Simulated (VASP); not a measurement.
A convergence study with VASP on TiB2 (space group no. 191 when undisturbed): a few settings are varied, all else stays as given below, so the limit is that of these other settings. One atom is moved off its site, so that forces are finite.

```
TiB2
1.0
    1.50743    -2.61094     0.00000
    1.50743     2.61094     0.00000
    0.00000     0.00000     3.21385
Ti B
1 2
Direct
  0.00000   0.00000   0.01556
  0.33333   0.66667   0.50000
  0.66667   0.33333   0.50000
```

The numbers are results of PBE GGA, VASP's PBE PAW potentials (set 64) (plane waves; VASP 6.6.1), not measurements. The last row used: 400 eV cut-off, 13×13×10 Γ-centred mesh, Fermi-Dirac smearing of 0.10 eV, potentials Ti_sv B.

```csv
setting,E (eV/atom),pressure (GPa),largest force (eV/Å),irreducible k-points
NBANDS = 9,-8.1309,4.16,0.749,126
NBANDS = 10,-8.1330,4.16,0.761,126
NBANDS = 11,-8.1330,4.20,0.762,126
NBANDS = 12,-8.1330,4.18,0.762,126
NBANDS = 13,-8.1330,4.19,0.761,126
NBANDS = 15,-8.1330,4.24,0.761,126
NBANDS = 19,-8.1330,4.18,0.761,126
NBANDS = 25,-8.1330,4.18,0.762,126
NBANDS = 41,-8.1330,4.20,0.761,126
```

VASP warned of too few bands at NBANDS = 9; NBANDS = 10.

Left out are rungs that failed or repeat a setting and relaxations that didn't move; long series are thinned to 24 rows.

The structure is a typed TiB2 crystal (space group no. 191). The cell was not relaxed at this level, it is distorted from the ideal structure. The warning of too few bands means that the highest band is partly or fully occupied; it doesn't concern the rows from NBANDS = 11 on. From NBANDS = 10 on, the pressure scatters by less than 0.1 GPa without a trend, which is numerical noise and not an effect of the added bands.
